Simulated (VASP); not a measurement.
**VASP 6.6.1 run: BaZrO3**

INCAR

```
LCHARG = .FALSE.
LREAL = .FALSE.
NBANDS = 28
LASPH = .TRUE.
NSW = 0
TIME = 8
ALGO = Damped
PREC = Accurate
EDIFF = 1E-7
ISMEAR = -1
IBRION = -1
ISIF = 2
SIGMA = 0.02
GGA = PE
ENCUT = 520
LWAVE = .FALSE.
NELM = 95
```

KPOINTS

```
KPOINTS created by Atomic Simulation Environment
0
Gamma
6 6 6
0 0 0
```

POSCAR

```
Ba Zr O
 1.0000000000000000
     4.2053549142000000    0.0000000000000000    0.0000000000000000
     0.0000000000000000    4.2053549142000000    0.0000000000000000
     0.0000000000000000    0.0000000000000000    4.2894620124999996
 Ba  Zr  O
   1   1   3
Cartesian
  0.0000000000000000  0.0000000000000000  0.0000000000000000
  2.1026774571000000  2.1026774571000000  2.1447310062499993
  2.1026774571000000  2.1026774571000000  0.0000000000000000
  2.1026774571000000  0.0000000000000000  2.1447310062499993
  0.0000000000000000  2.1026774571000000  2.1447310062499993
```

The recommended PBE PAW datasets give the neutral cell 40 valence electrons.

Command

```
mpirun -np 1 vasp_std
```

OSZICAR

```
N       E                     dE             d eps       ncg     rms           ort
DAV:   1     0.446509583845E+03    0.44651E+03   -0.21646E+04  1120   0.144E+03
DAV:   2     0.290562369062E+02   -0.41745E+03   -0.39938E+03  1120   0.402E+02
DAV:   3    -0.370956449857E+02   -0.66152E+02   -0.64305E+02  1120   0.157E+02
DAV:   4    -0.467111888540E+02   -0.96155E+01   -0.95069E+01  1120   0.615E+01
DAV:   5    -0.487470129775E+02   -0.20358E+01   -0.20173E+01  1120   0.240E+01
SDA:   6    -0.243056291092E+02    0.24441E+02   -0.68734E+03  1120   0.859E+02   0.000E+00
DMP:   7     0.119748344843E+04    0.12218E+04   -0.12592E+05  1120   0.155E+04  -0.586E+02
DMP:   8     0.131467180993E+04    0.11719E+03   -0.18875E+05  1120   0.233E+04  -0.778E+02
DMP:   9     0.131771633096E+04    0.30445E+01   -0.18095E+05  1120   0.221E+04  -0.156E+03
DMP:  10     0.177121646221E+04    0.45350E+03   -0.30122E+05  1120   0.369E+04  -0.236E+03
...
DMP:  87     0.442381024188E+03    0.18361E+02   -0.90743E+03  1120   0.925E+02  -0.629E+02
DMP:  88     0.473455371147E+03    0.31074E+02   -0.11090E+04  1120   0.114E+03  -0.742E+02
DMP:  89     0.479078804136E+03    0.56234E+01   -0.10360E+04  1120   0.105E+03  -0.740E+02
DMP:  90     0.513673056893E+03    0.34594E+02   -0.11980E+04  1120   0.123E+03  -0.815E+02
DMP:  91     0.508576911125E+03   -0.50961E+01   -0.11113E+04  1120   0.112E+03  -0.801E+02
DMP:  92     0.543021997769E+03    0.34445E+02   -0.12481E+04  1120   0.127E+03  -0.861E+02
DMP:  93     0.530211588623E+03   -0.12810E+02   -0.11458E+04  1120   0.115E+03  -0.841E+02
DMP:  94     0.560417840543E+03    0.30206E+02   -0.12751E+04  1120   0.130E+03  -0.888E+02
DMP:  95     0.544525609917E+03   -0.15892E+02   -0.11597E+04  1120   0.116E+03  -0.858E+02
   1 F= 0.54452561E+03 E0= 0.54452561E+03  d E =0.000000E+00
```

Standard output (part)

```
POSCAR found type information on POSCAR BaZrO
 POSCAR found :  3 types and       5 ions
 LDA part: xc-table for (Slater+PW92), standard interpolation
 POSCAR, INCAR and KPOINTS ok, starting setup
 WAVECAR not read
 entering main loop
 final diagonalization occupied
|     The electronic self-consistency was not achieved in the given           |
|     number of steps (NELM). The forces and other quantities evaluated       |
|     might not be reliable so examine the results carefully. If you find     |
|     spurious results, we suggest increasing NELM, if you were close to      |
|     convergence or switching to a different ALGO or adjusting the           |
|     density mixing parameters otherwise.                                    |
```

It didn't converge.

Problem. Why shouldn't this run be trusted?

Solution. Damping step far too long. It didn't converge.

The VASP run behind this (5 atoms in its input) lasted 3.1 min of wall time on one MPI rank of Intel Xeon Platinum 8488C. The host was shared with other jobs, which can slow a run.
